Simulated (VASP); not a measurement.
```
Ag
1.0
    0.00000     2.07058     2.00846
    2.07058     0.00000     2.00846
    2.07058     2.07058     0.00000
Ag
1
Cartesian
  0.00000   0.00000   0.00000
```

Level of theory: PBE GGA, VASP's PBE PAW potentials (set 64) (plane waves; VASP). Run with 480 eV cut-off, 14×14×14 Γ-centred mesh, first-order Methfessel-Paxton smearing of 0.10 eV, potentials Ag.

Question: Give the stress tensor in GPa (positive for a compressed cell).

Answer: 
```
3.26  0.00  0.00
0.00  3.26  0.00
0.00  0.00  4.11
```
The pressure is its mean diagonal, 3.54 GPa.

The compound is Ag in the fcc structure. This cell was strained or had an atom moved on purpose.
